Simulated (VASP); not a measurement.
Computed with PBEsol GGA, VASP's PBE PAW potentials (set 64) (plane waves; VASP).

VASP ran on this input.

INCAR:
```
ALGO = Normal
EDIFF = 1E-6
EDIFFG = -0.01
ENCUT = 500
GGA = PS
IBRION = 2
ISIF = 3
ISMEAR = 0
LASPH = .TRUE.
LATTICE_CONSTRAINTS = .FALSE. .FALSE. .TRUE.
LCHARG = .FALSE.
LMAXMIX = 4
LREAL = .FALSE.
LWAVE = .FALSE.
NELM = 100
NSW = 30
PREC = Accurate
SIGMA = 0.05
SYSTEM = Ge
```

KPOINTS:
```
Automatic
0
G
  6 6 4
0 0 0
```

**POSCAR**
```
Ge
1
    3.9911686073     0.0000000000     0.0000000000
    0.0000000000     4.0314834417     0.0000000000
    0.0000000000     0.0000000000     5.6288667805
Ge
4
Direct
  0.0000000000   0.0000000000   1.0000000000
  0.5000000000   0.0000000000   0.2500000000
  0.5000000000   0.5000000000   0.5000000000
  1.0000000000   0.5000000000   0.7500000000
```

POTCAR, in this order: Ge_d (PBE.64 set). Program: vasp_std.

Output of the run:

**OSZICAR**
```
       N       E                     dE             d eps       ncg     rms          rms(c)
DAV:   1     0.476031488333E+03    0.47603E+03   -0.28520E+04  3536   0.457E+03
DAV:   2     0.612398392359E+02   -0.41479E+03   -0.40869E+03  3168   0.818E+02
DAV:   3    -0.159991184833E+02   -0.77239E+02   -0.76525E+02  3592   0.214E+02
DAV:   4    -0.199343968314E+02   -0.39353E+01   -0.39202E+01  3539   0.576E+01
DAV:   5    -0.200169060197E+02   -0.82509E-01   -0.82461E-01  3670   0.920E+00    0.465E+00
DAV:   6    -0.198144144544E+02    0.20249E+00   -0.10361E-01  3957   0.309E+00    0.266E+00
DAV:   7    -0.197090207606E+02    0.10539E+00   -0.15510E-01  3354   0.303E+00    0.204E-01
DAV:   8    -0.197114654536E+02   -0.24447E-02   -0.18201E-02  3688   0.156E+00    0.967E-02
DAV:   9    -0.197118486815E+02   -0.38323E-03   -0.41867E-04  3892   0.131E-01    0.330E-02
DAV:  10    -0.197118952976E+02   -0.46616E-04   -0.86608E-05  3993   0.110E-01    0.789E-03
DAV:  11    -0.197118986953E+02   -0.33977E-05   -0.70562E-06  2995   0.213E-02    0.194E-03
DAV:  12    -0.197118989608E+02   -0.26549E-06   -0.67565E-07  2382   0.955E-03
   1 F= -.19711899E+02 E0= -.19711592E+02  d E =-.197119E+02
       N       E                     dE             d eps       ncg     rms          rms(c)
DAV:   1    -0.197252408616E+02   -0.13342E-01   -0.54924E-01  4933   0.754E+00    0.694E-01
DAV:   2    -0.197172689058E+02    0.79720E-02   -0.22472E-02  3844   0.239E+00    0.383E-01
DAV:   3    -0.197137485788E+02    0.35203E-02   -0.71295E-03  4328   0.127E+00    0.760E-02
DAV:   4    -0.197136696164E+02    0.78962E-04   -0.15838E-03  3466   0.552E-01    0.354E-02
DAV:   5    -0.197136595727E+02    0.10044E-04   -0.71716E-05  4326   0.953E-02    0.143E-02
DAV:   6    -0.197136591240E+02    0.44877E-06   -0.95721E-06  3455   0.422E-02
   2 F= -.19713659E+02 E0= -.19713339E+02  d E =-.176016E-02
       N       E                     dE             d eps       ncg     rms          rms(c)
DAV:   1    -0.197154303964E+02   -0.17708E-02   -0.78861E-02  4932   0.282E+00    0.263E-01
DAV:   2    -0.197142837094E+02    0.11467E-02   -0.31953E-03  3840   0.910E-01    0.146E-01
DAV:   3    -0.197137765869E+02    0.50712E-03   -0.10333E-03  4327   0.483E-01    0.289E-02
DAV:   4    -0.197137637628E+02    0.12824E-04   -0.23121E-04  3454   0.212E-01    0.135E-02
DAV:   5    -0.197137617088E+02    0.20541E-05   -0.10224E-05  3948   0.365E-02    0.542E-03
DAV:   6    -0.197137614449E+02    0.26387E-06   -0.14892E-06  1863   0.175E-02
   3 F= -.19713761E+02 E0= -.19713468E+02  d E =-.186248E-02
       N       E                     dE             d eps       ncg     rms          rms(c)
DAV:   1    -0.197138094887E+02   -0.47780E-04   -0.19713E-03  4933   0.445E-01    0.419E-02
DAV:   2    -0.197137800622E+02    0.29427E-04   -0.80684E-05  3873   0.144E-01    0.231E-02
DAV:   3    -0.197137673630E+02    0.12699E-04   -0.25850E-05  4244   0.765E-02    0.459E-03
DAV:   4    -0.197137674603E+02   -0.97269E-07   -0.58423E-06  3264   0.337E-02
   4 F= -.19713767E+02 E0= -.19713470E+02  d E =-.186850E-02
       N       E                     dE             d eps       ncg     rms          rms(c)
DAV:   1    -0.197137741973E+02   -0.68343E-05   -0.37543E-04  4949   0.194E-01    0.185E-02
DAV:   2    -0.197137687588E+02    0.54385E-05   -0.15865E-05  3805   0.647E-02    0.102E-02
DAV:   3    -0.197137661618E+02    0.25970E-05   -0.38522E-06  2658   0.339E-02    0.135E-03
DAV:   4    -0.197137661105E+02    0.51277E-07   -0.21919E-06  2533   0.168E-02
   5 F= -.19713766E+02 E0= -.19713470E+02  d E =-.186715E-02
       N       E                     dE             d eps       ncg     rms          rms(c)
DAV:   1    -0.197138868208E+02   -0.12066E-03   -0.13357E-02  4519   0.941E-01    0.634E-02
DAV:   2    -0.197138320935E+02    0.54727E-04   -0.28990E-04  3710   0.241E-01    0.355E-02
DAV:   3    -0.197138021172E+02    0.29976E-04   -0.63860E-05  4314   0.118E-01    0.669E-03
DAV:   4    -0.197138013703E+02    0.74694E-06   -0.15080E-05  3392   0.531E-02    0.359E-03
DAV:   5    -0.197138009315E+02    0.43874E-06   -0.57525E-07  1737   0.106E-02
   6 F= -.19713801E+02 E0= -.19713501E+02  d E =-.348211E-04
```

**OUTCAR**
```
------------------------ aborting loop because EDIFF is reached ----------------------------------------
  FORCE on cell =-STRESS in cart. coord.  units (eV):
  Direction    XX          YY          ZZ          XY          YZ          ZX
  --------------------------------------------------------------------------------------
  Total        0.4641356     -0.0840080      0.0098344      0.0000000      0.0000000      0.0000000
  in kB        8.1651031     -1.4778735      0.1730075      0.0000000      0.0000000      0.0000000
  external PRESSURE =       2.2867457 kB  Pullay stress =       0.0000000 kB
  volume of cell :       91.07
      direct lattice vectors                 reciprocal lattice vectors
     3.991168607  0.000000000  0.000000000     0.250553183  0.000000000  0.000000000
     0.000000000  4.031483442  0.000000000     0.000000000  0.248047652  0.000000000
     0.000000000  0.000000000  5.660161925     0.000000000  0.000000000  0.176673391
 POSITION                                       TOTAL-FORCE (eV/Angst)
 -----------------------------------------------------------------------------------
      3.99117      0.00000      5.65505         0.000000     -0.000000     -0.001241
      1.99558      4.03148      1.42016        -0.000000      0.000000      0.001241
      1.99558      2.01574      2.82497         0.000000      0.000000     -0.001241
      0.00000      2.01574      4.25024        -0.000000     -0.000000      0.001241
 -----------------------------------------------------------------------------------
    total drift:                                0.000000      0.000000      0.000000
  FREE ENERGIE OF THE ION-ELECTRON SYSTEM (eV)
  ---------------------------------------------------
  free  energy   TOTEN  =       -19.7138009315 eV

  energy  without entropy=      -19.7132003616  energy(sigma->0) =      -19.71350065

 reached required accuracy - stopping structural energy minimisation
```
(Selected blocks of OUTCAR.)

CONTCAR:
```
Ge
   1.00000000000000
     3.9911686073000001    0.0000000000000000    0.0000000000000000
     0.0000000000000000    4.0314834416999998    0.0000000000000000
     0.0000000000000000    0.0000000000000000    5.6601619253125799
  Ge
     4
Direct
     1.0000000000000000    0.0000000000000000    0.9990963892008304
     0.5000000000000000    1.0000000000000000    0.2509036107991695
     0.5000000000000000    0.5000000000000000    0.4990963892008305
     0.0000000000000000    0.5000000000000000    0.7509036107991696
```

### OUTCAR
```
 val. band max:        4.8180816134   @ k =   0.0000   0.0000   0.0000

 cond. band min:       4.8568018894   @ k =   0.0000   0.0000   0.0000


 Fermi energy:         4.8226894693

 k-point     1 :       0.0000    0.0000    0.0000
  band No.  band energies     occupation
      1     -19.9806      2.00000
      2     -19.9759      2.00000
      3     -19.9485      2.00000
      4     -19.9429      2.00000
      5     -19.9411      2.00000
      6     -19.9098      2.00000
      7     -19.9062      2.00000
      8     -19.8935      2.00000
      9     -19.8906      2.00000
     10     -19.7925      2.00000
     11     -19.7921      2.00000
     12     -19.7408      2.00000
     13     -19.7360      2.00000
     14     -19.7038      2.00000
     15     -19.6966      2.00000
     16     -19.6965      2.00000
     17     -19.6882      2.00000
     18     -19.6838      2.00000
     19     -19.6484      2.00000
     20     -19.6443      2.00000
     21      -7.9446      2.00000
     22      -4.0813      2.00000
     23      -4.0474      2.00000
     24       1.6680      2.00000
     25       1.7939      2.00000
     26       4.7468      1.96814
     27       4.7511      1.95710
     28       4.8181      1.10369
     29       4.8568      0.33462
     30       5.3837      0.00000
     31       5.5537      0.00000
     32       7.3018      0.00000
     33       7.3334      0.00000

 k-point     2 :       0.1667    0.0000    0.0000
  band No.  band energies     occupation
      1     -19.9910      2.00000
      2     -19.9764      2.00000
      3     -19.9531      2.00000
      4     -19.9482      2.00000
      5     -19.9463      2.00000
      6     -19.8994      2.00000
      7     -19.8896      2.00000
      8     -19.8895      2.00000
      9     -19.8624      2.00000
     10     -19.7977      2.00000
     11     -19.7893      2.00000
     12     -19.7650      2.00000
     13     -19.7413      2.00000
     14     -19.7205      2.00000
     15     -19.7117      2.00000
...
```

The compound is Ge in the diamond structure. This cell is a film held at an in-plane strain of -1 % and +0 %. Symmetry was kept, so distortions that lower it aren't found.
